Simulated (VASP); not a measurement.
VASP ran on this input.

### POSCAR
```
CsCl
1
    4.1200000000     0.0000000000     0.0000000000
    0.0000000000     4.1200000000     0.0000000000
    0.0000000000     0.0000000000     4.1200000000
Cs Cl
1 1
Direct
  0.0291262136   0.0121359223   0.0000000000
  0.5000000000   0.5000000000   0.5000000000
```

### INCAR
```
SYSTEM = CsCl
PREC = Accurate
ENCUT = 400
EDIFF = 1E-3
NELM = 100
ALGO = Normal
LREAL = .FALSE.
LASPH = .TRUE.
ISMEAR = 0
SIGMA = 0.05
GGA = PE
LMAXMIX = 4
LWAVE = .FALSE.
LCHARG = .FALSE.
ISIF = 3
IBRION = 2
NSW = 40
EDIFFG = -0.001
```

### KPOINTS
```
Automatic mesh
0
Gamma
5 5 5
0 0 0
```

POTCAR, in this order: Cs_sv Cl (PBE.64 set). Program: vasp_std.

The resulting files:

File standard output:
```
...
 ZBRENT: interpolating
 opt :   1.2697  next Energy=    -6.540073 (dE=-0.371E-03)
 bond charge predicted
       N       E                     dE             d eps       ncg     rms          rms(c)
DAV:   1    -0.654437744614E+01   -0.37773E-02   -0.70344E-02   936   0.182E+00    0.337E-01
DAV:   2    -0.654067867354E+01    0.36988E-02   -0.62474E-03   992   0.476E-01    0.121E-01
DAV:   3    -0.653999369287E+01    0.68498E-03   -0.18038E-03   936   0.261E-01
  34 F= -.65399937E+01 E0= -.65399937E+01  d E =-.291581E-03
 curvature:  -0.01 expect dE=-0.643E-05 dE for cont linesearch -0.635E-05
 ZBRENT: interpolating
 opt :   1.1419  next Energy=    -6.540035 (dE=-0.333E-03)
 bond charge predicted
       N       E                     dE             d eps       ncg     rms          rms(c)
DAV:   1    -0.654005915510E+01    0.61952E-03   -0.13034E-03   920   0.240E-01    0.483E-02
DAV:   2    -0.653997277973E+01    0.86375E-04   -0.14130E-04   468   0.711E-02
  35 F= -.65399728E+01 E0= -.65399728E+01  d E =-.270668E-03
 curvature:  -0.06 expect dE=-0.437E-04 dE for cont linesearch -0.432E-04
 ZBRENT: interpolating
 opt :   1.0770  next Energy=    -6.540016 (dE=-0.313E-03)
 bond charge predicted
       N       E                     dE             d eps       ncg     rms          rms(c)
DAV:   1    -0.653998207104E+01    0.77084E-04   -0.16911E-04   468   0.927E-02    0.227E-02
DAV:   2    -0.653996222159E+01    0.19849E-04   -0.24586E-05   468   0.340E-02
  36 F= -.65399622E+01 E0= -.65399622E+01  d E =-.260110E-03
 curvature:  -0.03 expect dE=-0.548E-05 dE for cont linesearch -0.529E-05
 ZBRENT: interpolating
 opt :   1.0549  next Energy=    -6.539966 (dE=-0.264E-03)
 bond charge predicted
       N       E                     dE             d eps       ncg     rms          rms(c)
DAV:   1    -0.653995865099E+01    0.23420E-04   -0.32380E-06   468   0.170E-02    0.800E-03
DAV:   2    -0.653995775093E+01    0.90006E-06   -0.12022E-06   468   0.739E-03
  37 F= -.65399578E+01 E0= -.65399578E+01  d E =-.255639E-03
 curvature:  -0.02 expect dE=-0.207E-06 dE for cont linesearch -0.628E-07
 ZBRENT: accuracy reached
 trial: gam= 0.00000 g(F)=  0.474E-06 g(S)=  0.966E-05 ort =-0.466E-04 (trialstep = 0.415E+00)
 search vector abs. value=  0.101E-04
 bond charge predicted
       N       E                     dE             d eps       ncg     rms          rms(c)
DAV:   1    -0.653996295477E+01   -0.43038E-05   -0.16727E-04   468   0.921E-02    0.939E-03
DAV:   2    -0.653996028015E+01    0.26746E-05   -0.98887E-06   468   0.277E-02
  38 F= -.65399603E+01 E0= -.65399603E+01  d E =-.252921E-05
 ZBRENT: can't locate minimum, use default step
 trial-energy change:   -0.000003  1 .order   -0.000005   -0.000004   -0.000006
 step:   1.6601(harm=  1.6601)  dis= 0.00017  next Energy=    -6.539988 (dE=-0.306E-04)
 bond charge predicted
       N       E                     dE             d eps       ncg     rms          rms(c)
DAV:   1    -0.654000688682E+01   -0.43932E-04   -0.16950E-03   956   0.283E-01    0.335E-02
DAV:   2    -0.653996934242E+01    0.37544E-04   -0.51145E-05   472   0.524E-02
  39 F= -.65399693E+01 E0= -.65399693E+01  d E =-.115915E-04
 curvature:  -1.27 expect dE=-0.298E-03 dE for cont linesearch -0.236E-03
 ZBRENT: increasing intervall
 opt :   4.1503  next Energy=    -6.540150 (dE=-0.192E-03)
 bond charge predicted
       N       E                     dE             d eps       ncg     rms          rms(c)
DAV:   1    -0.654014954100E+01   -0.14265E-03   -0.64715E-03   936   0.552E-01    0.677E-02
DAV:   2    -0.653999370339E+01    0.15584E-03   -0.20698E-04   808   0.104E-01
  40 F= -.65399937E+01 E0= -.65399937E+01  d E =-.359525E-04
 curvature:  -0.97 expect dE=-0.952E-03 dE for cont linesearch -0.677E-03
 ZBRENT: increasing intervall
 opt :   9.1306  next Energy=    -6.540615 (dE=-0.657E-03)
```

**OUTCAR**
```
------------------------ aborting loop because EDIFF is reached ----------------------------------------
  FORCE on cell =-STRESS in cart. coord.  units (eV):
  Direction    XX          YY          ZZ          XY          YZ          ZX
  --------------------------------------------------------------------------------------
  Total       -0.0990112     -0.1080779     -0.1069014     -0.0622145      0.0000000      0.0000000
  in kB       -2.1367255     -2.3323895     -2.3069997     -1.3426291      0.0000000      0.0000000
  external PRESSURE =      -2.2587049 kB  Pullay stress =       0.0000000 kB
  volume of cell :       74.24
      direct lattice vectors                 reciprocal lattice vectors
     4.202940317  0.005464399  0.000000000     0.237929072 -0.000309398  0.000000000
     0.005465263  4.202825870  0.000000000    -0.000309349  0.237935551  0.000000000
     0.000000000  0.000000000  4.202933312     0.000000000  0.000000000  0.237929067
 POSITION                                       TOTAL-FORCE (eV/Angst)
 -----------------------------------------------------------------------------------
      0.05982      0.02524      0.00000        -0.001219     -0.000491      0.000000
      2.16686      2.13007      2.10147         0.001219      0.000491      0.000000
 -----------------------------------------------------------------------------------
    total drift:                                0.004012      0.001656      0.000000
  FREE ENERGIE OF THE ION-ELECTRON SYSTEM (eV)
  ---------------------------------------------------
  free  energy   TOTEN  =        -6.5399937034 eV

  energy  without entropy=       -6.5399937034  energy(sigma->0) =       -6.53999370
```
(Selected blocks of OUTCAR.)

Task: From input and log, find the fault in this run and mend it.

Result: The cause: EDIFF is too loose for the force threshold. The run did not converge; its last values are not results. Against the sound run, the energy per atom (σ→0) stays essentially unchanged; the pressure drops by 0.23 GPa; the largest force rises by 0.001 eV/Å; the band gap increases by 0.01 eV; the volume shrinks by 0.3 %. To mend it, set EDIFF = 1E-7.

The mended run (PBE GGA, plane waves, VASP's PBE PAW potentials (set 64)) converges, and its OSZICAR ends with
```
  17 F= -.65399965E+01 E0= -.65399965E+01  d E =-.527586E-06
```

The compound is CsCl in the CsCl type structure. In the starting cell atoms are displaced from their ideal sites.
